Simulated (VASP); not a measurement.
All values below come from PBE GGA, VASP's PBE PAW potentials (set 64) (plane waves; VASP). Each cell was relaxed at this level, without spin-orbit coupling.

Which of these comes out without a gap?
A) ZnF2, P4_2/mnm (136)
B) PbSe, Fm-3m (225)
C) TaC, Fm-3m (225)
D) KBr, Fm-3m (225)

C, TaC, Fm-3m (225). The others have gaps of 0.43 eV (PbSe, Fm-3m (225)), 4.31 eV (KBr, Fm-3m (225)), 3.43 eV (ZnF2, P4_2/mnm (136)).
